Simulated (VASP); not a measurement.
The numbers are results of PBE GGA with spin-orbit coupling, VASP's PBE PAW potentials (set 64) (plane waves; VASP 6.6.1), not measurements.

VASP ran on this input.

### KPOINTS
```
Automatic mesh
0
Gamma
6 6 9
0 0 0
```

INCAR:
```
# general
SYSTEM     = IrO2
PREC       = Accurate
ENCUT      = 520   # plane-wave cut-off (eV)
LREAL      = .FALSE.
LASPH      = .TRUE.

# electronic loop
EDIFF      = 1E-6   # SCF stop (eV)
NELM       = 100
ALGO       = Normal
LMAXMIX    = 6

# smearing
ISMEAR     = 0   # Gaussian
SIGMA      = 0.05   # width (eV)

# functional
GGA        = PE   # PBE
GGA_COMPAT = .FALSE.

# spin
MAGMOM     = 0 0 0 0 0 0 0 0 0 0 0 0 0 0 0 0 0 0
LSORBIT    = .TRUE.

# output
LWAVE      = .FALSE.
LCHARG     = .FALSE.
```

File KPOINTS_OPT:
```
k-points along high-symmetry lines
5
Line-mode
Reciprocal
  0.000000   0.000000   0.000000 ! GAMMA
  0.000000   0.500000   0.000000 ! X

  0.000000   0.500000   0.000000 ! X
  0.500000   0.500000   0.000000 ! M

  0.500000   0.500000   0.000000 ! M
  0.000000   0.000000   0.000000 ! GAMMA

  0.000000   0.000000   0.000000 ! GAMMA
  0.000000   0.000000   0.500000 ! Z

  0.000000   0.000000   0.500000 ! Z
  0.000000   0.500000   0.500000 ! R

  0.000000   0.500000   0.500000 ! R
  0.500000   0.500000   0.500000 ! A

  0.500000   0.500000   0.500000 ! A
  0.000000   0.000000   0.500000 ! Z

  0.000000   0.500000   0.000000 ! X
  0.000000   0.500000   0.500000 ! R

  0.500000   0.500000   0.000000 ! M
  0.500000   0.500000   0.500000 ! A
```

File POSCAR:
```
IrO2
1
    4.5426442043     0.0000000000     0.0000000000
    0.0000000000     4.5426442043     0.0000000000
    0.0000000000     0.0000000000     3.1866841834
Ir O
2 4
Direct
  0.0000000000   0.0000000000   0.0000000000
  0.5000000000   0.5000000000   0.5000000000
  0.3082973773   0.3082973773   0.0000000000
  0.8082973773   0.1917026227   0.5000000000
  0.1917026227   0.8082973773   0.5000000000
  0.6917026227   0.6917026227   0.0000000000
```

POTCAR, in this order: Ir O (PBE.64 set). Program: vasp_ncl.

Output

### OUTCAR
```
 ion  position               nearest neighbor table
   1  0.000  0.000  0.000-   3 1.98   6 1.98   5 2.01   4 2.01   4 2.01   5 2.01
   2  0.500  0.500  0.500-   4 1.98   5 1.98   3 2.01   6 2.01   3 2.01   6 2.01
   3  0.308  0.308  0.000-   1 1.98   2 2.01   2 2.01
   4  0.808  0.192  0.500-   2 1.98   1 2.01   1 2.01
   5  0.192  0.808  0.500-   2 1.98   1 2.01   1 2.01
   6  0.692  0.692  0.000-   1 1.98   2 2.01   2 2.01
  LATTYP: Found a simple tetragonal cell.
 ALAT       =     4.5426442043
 C/A-ratio  =     0.7015042429
 Subroutine PRICEL returns:
 Original cell was already a primitive cell.
 Subroutine GETGRP returns: Found 16 space group operations
The static configuration has the point symmetry D_2h.
 The point group associated with its full space group is D_4h.
The dynamic configuration has the point symmetry D_2h.
The overall configuration has the point symmetry D_2h.
 Subroutine INISYM returns: Found 16 space group operations
 Subroutine IBZKPT returns following result:
 Found     50 irreducible k-points:

 Following reciprocal coordinates:
            Coordinates               Weight
  0.000000  0.000000  0.000000      1.000000
  0.166667  0.000000  0.000000      4.000000
  0.333333  0.000000  0.000000      4.000000
  0.500000  0.000000  0.000000      2.000000
  0.166667  0.166667  0.000000      4.000000
  0.333333  0.166667  0.000000      8.000000
  0.500000  0.166667  0.000000      4.000000
  0.333333  0.333333  0.000000      4.000000
  0.500000  0.333333  0.000000      4.000000
  0.500000  0.500000  0.000000      1.000000
  0.000000  0.000000  0.111111      2.000000
  0.166667  0.000000  0.111111      8.000000
  0.333333  0.000000  0.111111      8.000000
  0.500000  0.000000  0.111111      4.000000
  0.166667  0.166667  0.111111      8.000000
  0.333333  0.166667  0.111111     16.000000
  0.500000  0.166667  0.111111      8.000000
  0.333333  0.333333  0.111111      8.000000
  0.500000  0.333333  0.111111      8.000000
  0.500000  0.500000  0.111111      2.000000
  0.000000  0.000000  0.222222      2.000000
  0.166667  0.000000  0.222222      8.000000
  0.333333  0.000000  0.222222      8.000000
  0.500000  0.000000  0.222222      4.000000
  0.166667  0.166667  0.222222      8.000000
  0.333333  0.166667  0.222222     16.000000
  0.500000  0.166667  0.222222      8.000000
  0.333333  0.333333  0.222222      8.000000
  0.500000  0.333333  0.222222      8.000000
  0.500000  0.500000  0.222222      2.000000
  0.000000  0.000000  0.333333      2.000000
  0.166667  0.000000  0.333333      8.000000
  0.333333  0.000000  0.333333      8.000000
  0.500000  0.000000  0.333333      4.000000
  0.166667  0.166667  0.333333      8.000000
  0.333333  0.166667  0.333333     16.000000
  0.500000  0.166667  0.333333      8.000000
  0.333333  0.333333  0.333333      8.000000
  0.500000  0.333333  0.333333      8.000000
  0.500000  0.500000  0.333333      2.000000
   k-points           NKPTS =     50   k-points in BZ     NKDIM =     50   number of bands    NBANDS=     50
   number of dos      NEDOS =    301   number of ions     NIONS =      6
   total plane-waves  NPLWV =  31104
   dimension x,y,z NGX =    36 NGY =   36 NGZ =   24
   dimension x,y,z NGXF=    72 NGYF=   72 NGZF=   48
   ions per type =               2   4
   PREC   = accura    normal or accurate (medium, high low for compatibility)
   ISTART =      0    job   : 0-new  1-cont  2-samecut
   ICHARG =      2    charge: 1-file 2-atom 10-const
   ISPIN  =      1    spin polarized calculation?
   LNONCOLLINEAR =      T non collinear calculations
   LSORBIT =      T    spin-orbit coupling
...
```

### OSZICAR
```
       N       E                     dE             d eps       ncg     rms          rms(c)
DAV:   1     0.512266721143E+03    0.51227E+03   -0.20854E+04  5000   0.167E+03
DAV:   2     0.202135173428E+02   -0.49205E+03   -0.47586E+03  5082   0.493E+02
DAV:   3    -0.474502733630E+02   -0.67664E+02   -0.65201E+02  7110   0.182E+02
DAV:   4    -0.512800450340E+02   -0.38298E+01   -0.37214E+01  6498   0.419E+01
DAV:   5    -0.513956717761E+02   -0.11563E+00   -0.11516E+00  6848   0.758E+00    0.527E+01
DAV:   6    -0.441163779799E+02    0.72793E+01   -0.52773E+01  7100   0.646E+01    0.262E+01
DAV:   7    -0.434084033051E+02    0.70797E+00   -0.68906E+00  7344   0.326E+01    0.182E+01
DAV:   8    -0.432853170279E+02    0.12309E+00   -0.62441E-01  7242   0.851E+00    0.612E+00
DAV:   9    -0.432782203315E+02    0.70967E-02   -0.81004E-02  7538   0.251E+00    0.681E-01
DAV:  10    -0.432764420195E+02    0.17783E-02   -0.72009E-03  5868   0.953E-01    0.355E-01
DAV:  11    -0.432749722171E+02    0.14698E-02   -0.35835E-03  6872   0.646E-01    0.197E-01
DAV:  12    -0.432748447874E+02    0.12743E-03   -0.87533E-04  6510   0.258E-01    0.732E-02
DAV:  13    -0.432748615126E+02   -0.16725E-04   -0.44403E-05  6620   0.507E-02    0.547E-02
DAV:  14    -0.432748618295E+02   -0.31688E-06   -0.22636E-05  6618   0.463E-02    0.137E-02
DAV:  15    -0.432748621087E+02   -0.27923E-06   -0.11114E-06  3784   0.843E-03
   1 F= -.43274862E+02 E0= -.43272936E+02  d E =-.385222E-02  mag=     0.0000    -0.0000    -0.0000
       N       E                     dE             ncg
```

OUTCAR:
```
------------------------ aborting loop because EDIFF is reached ----------------------------------------
  FORCE on cell =-STRESS in cart. coord.  units (eV):
  Direction    XX          YY          ZZ          XY          YZ          ZX
  --------------------------------------------------------------------------------------
  Total        0.5975598      0.5975598      0.7391211     -0.0000000      0.0000000      0.0000000
  in kB       14.5591311     14.5591311     18.0081759     -0.0000000      0.0000000      0.0000000
  external PRESSURE =      15.7088127 kB  Pullay stress =       0.0000000 kB
  volume of cell :       65.76
      direct lattice vectors                 reciprocal lattice vectors
     4.542644204  0.000000000  0.000000000     0.220136105  0.000000000  0.000000000
     0.000000000  4.542644204  0.000000000     0.000000000  0.220136105  0.000000000
     0.000000000  0.000000000  3.186684183     0.000000000  0.000000000  0.313805806
  FREE ENERGIE OF THE ION-ELECTRON SYSTEM (eV)
  ---------------------------------------------------
  free  energy   TOTEN  =       -43.2748621087 eV

  energy  without entropy=      -43.2710098907  energy(sigma->0) =      -43.27293600

 Ion:    1  E_soc:     -1.0024466

 Ion:    2  E_soc:     -1.0024466

 Ion:    3  E_soc:      0.0000188

 Ion:    4  E_soc:      0.0000188

 Ion:    5  E_soc:      0.0000188

 Ion:    6  E_soc:      0.0000188
```
(Selected blocks of OUTCAR.)

The compound is IrO2 in the rutile structure. It was relaxed first.
